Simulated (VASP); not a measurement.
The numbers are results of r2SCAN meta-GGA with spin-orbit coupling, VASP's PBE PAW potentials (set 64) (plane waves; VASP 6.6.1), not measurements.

The input files of a VASP run:

**POSCAR**
```
FeAl
1
    2.8399328746    -0.0000000000    -0.0000000000
    0.0000000000     2.8399328746     0.0000000000
   -0.0000000000     0.0000000000     2.8399328746
Al Fe
1 1
Direct
  0.5000000000   0.5000000000   0.5000000000
  0.0000000000   0.0000000000   0.0000000000
```

### INCAR
```
SYSTEM = FeAl
PREC = Accurate
ENCUT = 400
EDIFF = 1E-6
NELM = 100
ALGO = Normal
LREAL = .FALSE.
LASPH = .TRUE.
ISMEAR = 0
SIGMA = 0.05
METAGGA = R2SCAN
LMIXTAU = .TRUE.
LMAXMIX = 4
LWAVE = .FALSE.
LCHARG = .FALSE.
LSORBIT = .TRUE.
MAGMOM = 0 0 0 0 0 0
GGA_COMPAT = .FALSE.
```

KPOINTS:
```
kpoints
0
G
12 12 12
```

KPOINTS_OPT:
```
k-points along high-symmetry lines
8
Line-mode
Reciprocal
  0.000000   0.000000   0.000000 ! GAMMA
  0.000000   0.500000   0.000000 ! X

  0.000000   0.500000   0.000000 ! X
  0.500000   0.500000   0.000000 ! M

  0.500000   0.500000   0.000000 ! M
  0.000000   0.000000   0.000000 ! GAMMA

  0.000000   0.000000   0.000000 ! GAMMA
  0.500000   0.500000   0.500000 ! R

  0.500000   0.500000   0.500000 ! R
  0.000000   0.500000   0.000000 ! X

  0.500000   0.500000   0.500000 ! R
  0.500000   0.500000   0.000000 ! M
```

POTCAR, in this order: Al Fe (PBE.64 set). Program: vasp_ncl.

Q: Predict the energy per atom (σ→0), band gap (over mesh and band path).

A: 
- energy per atom (σ→0) = -10647 meV/atom
- band gap (over mesh and band path) = none (metal, semimetal or under 0.01 eV)

OSZICAR:
```
...
DAV:  10    -0.212936833017E+02    0.89967E-02   -0.28067E-02  3748   0.410E+00    0.216E-01
DAV:  11    -0.212956137485E+02   -0.19304E-02   -0.12817E-03  3208   0.548E-01    0.742E-02
DAV:  12    -0.212956149263E+02   -0.11777E-05   -0.45770E-05  4116   0.113E-01    0.445E-02
DAV:  13    -0.212956255338E+02   -0.10607E-04   -0.45477E-05  3632   0.126E-01    0.319E-02
DAV:  14    -0.212956262959E+02   -0.76217E-06   -0.35209E-05  3848   0.136E-01    0.128E-02
DAV:  15    -0.212956264692E+02   -0.17324E-06   -0.21534E-06  3212   0.286E-02
   1 F= -.21295626E+02 E0= -.21293858E+02  d E =-.353616E-02  mag=    -0.0000    -0.0000    -0.0000
       N       E                     dE             ncg
```

The compound is FeAl in the CsCl type structure, in a non-magnetic state: the run started from zero moments and tried no magnetic order, so a ferromagnetic state may lie lower with this functional. It was relaxed first, which changed the volume by -7 %.
